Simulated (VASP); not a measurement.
VASP runs on ZrB2 (space group P6/mmm) share one base input (PBE GGA, plane waves, VASP's PBE PAW potentials (set 64)) and change the settings named in each case.

File POSCAR:
```
ZrB2
1
    3.1675200000     0.0000000000     0.0000000000
   -1.5837600000     2.7431530000     0.0000000000
    0.0000000000     0.0000000000     3.5523900000
Zr B
1 2
Direct
  0.0000000000   0.0000000000   0.0000000000
  0.3333330000   0.6666670000   0.5000000000
  0.6666670000   0.3333330000   0.5000000000
```

INCAR:
```
PREC  =  Accurate
LREAL  =  F
ISMEAR  =  -1   ! Fermi-Dirac
LCHARG  =  F
EDIFF  =  1E-6   ! SCF stop (eV)
SIGMA  =  0.136   ! width (eV)
LWAVE  =  F
NELM  =  100
SYSTEM  =  ZrB2
LMAXMIX  =  4   ! l cut-off of mixed one-centre charges
LASPH  =  T
ISIF  =  2
ENCUT  =  400
ALGO  =  Normal
GGA  =  PE   ! PBE
```

**KPOINTS**
```
Automatic mesh
0
Gamma
16 16 12
0 0 0
```

POTCAR, in this order: Zr_sv B (PBE.64 set). Program: vasp_std.

| change | E(σ→0) (eV/atom) | pressure (GPa) | −TS (eV) |
|---|---|---|---|
| base run | -8.3255 | 0.04 | -0.0170 |
| GGA = PS | -8.7970 | (withheld) | (withheld) |
| GGA_COMPAT = .FALSE., LNONCOLLINEAR = .TRUE., LSORBIT = .TRUE., MAGMOM = 0.0 0.0 0.0 0.0 0.0 0.0 0.0 0.0 0.0, program vasp_ncl | -8.3487 | 0.01 | -0.0170 |
| KPOINTS 4×4×3 Γ-centred mesh | -8.3108 | 0.22 | -0.0270 |

What belongs in the gaps?

- GGA = PS, pressure (GPa): -4.64
- GGA = PS, −TS (eV): -0.0169

Energies of different potentials or functionals have different zeros.  At 400 eV the pressure can carry a Pulay error.

Left out are runs that ran out of time, are held back, or changed the cell or the kind of run, fixed moments of cells without a moment, rows past the twelfth, gaps on odd meshes, pressures of charged cells and columns that move by less than the noise.

The structure comes from a computed database's ZrB2 entry; how it stands against other phases isn't given here. The cell was not relaxed at this level.
